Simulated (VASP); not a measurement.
These are LDA (Ceperley-Alder, Perdew-Zunger), VASP's LDA PAW potentials (set 64) (plane waves; VASP) values and carry that method's errors.

VASP ran on this input.

**POSCAR**
```
K2S
1
    0.0000000000     3.6025419217     3.6025419217
    3.6025419217     0.0000000000     3.6025419217
    3.6025419217     3.6025419217     0.0000000000
K S
2 1
Direct
  0.2500000000   0.2500000000   0.2500000000
  0.7500000000   0.7500000000   0.7500000000
  0.0000000000   0.0000000000   0.0000000000
```

### INCAR
```
LWAVE=.FALSE.
SIGMA=0.01
SYSTEM=K2S
PREC=Accurate
ISMEAR=0
LEPSILON=.TRUE.
LCHARG=.FALSE.
ENCUT=400   ! plane-wave cut-off (eV)
NELM=100
EDIFF=1E-8   ! SCF stop (eV)
LASPH=.TRUE.   ! aspherical one-centre terms
LREAL=.FALSE.
ALGO=Normal   ! blocked Davidson
```

### KPOINTS
```
Automatic mesh
0
Gamma
5 5 5
0 0 0
```

POTCAR, in this order: K_sv S (LDA.64 set). Program: vasp_std.

What VASP printed:

OUTCAR:
```


 HEAD OF MICROSCOPIC STATIC DIELECTRIC TENSOR (INDEPENDENT PARTICLE, excluding Hartree and local field effects)
 ------------------------------------------------------
           3.782611    -0.000000    -0.000000
           0.000000     3.782611    -0.000000
          -0.000000     0.000000     3.782611
 ------------------------------------------------------

 MACROSCOPIC STATIC DIELECTRIC TENSOR (including local field effects in DFT)
 ------------------------------------------------------
           3.245414    -0.000000    -0.000000
           0.000000     3.245414     0.000000
          -0.000000    -0.000000     3.245414
 ------------------------------------------------------

 PIEZOELECTRIC TENSOR (including local field effects)  for field in x, y, z        (e  Angst)
          XX          YY          ZZ          XY          YZ          ZX
  --------------------------------------------------------------------------------
  x     0.00000     0.00000     0.00000     0.00000     0.00000     0.00000
  y     0.00000     0.00000     0.00000     0.00000     0.00000     0.00000
  z     0.00000     0.00000     0.00000     0.00000     0.00000     0.00000

 PIEZOELECTRIC TENSOR (including local field effects)  for field in x, y, z        (C/m^2)
          XX          YY          ZZ          XY          YZ          ZX
  --------------------------------------------------------------------------------
  x     0.00000     0.00000     0.00000     0.00000     0.00000     0.00000
  y     0.00000     0.00000     0.00000     0.00000     0.00000     0.00000
  z     0.00000     0.00000     0.00000     0.00000     0.00000     0.00000

 BORN EFFECTIVE CHARGES (including local field effects) (in |e|, cummulative output)
 ---------------------------------------------------------------------------------
 ion    1
    1     0.95091     0.00000     0.00000
    2    -0.00000     0.95091    -0.00000
    3    -0.00000     0.00000     0.95091
 ion    2
    1     0.95091     0.00000    -0.00000
    2     0.00000     0.95091    -0.00000
    3     0.00000     0.00000     0.95091
 ion    3
    1    -1.90182     0.00000     0.00000
    2     0.00000    -1.90182     0.00000
    3     0.00000    -0.00000    -1.90182
```
(Selected blocks of OUTCAR.)

The dielectric response may not be converged in the k-mesh; for small gaps it tends to come out too large.

The compound is K2S in the antifluorite structure. It was relaxed first, which changed the volume by -8 %.
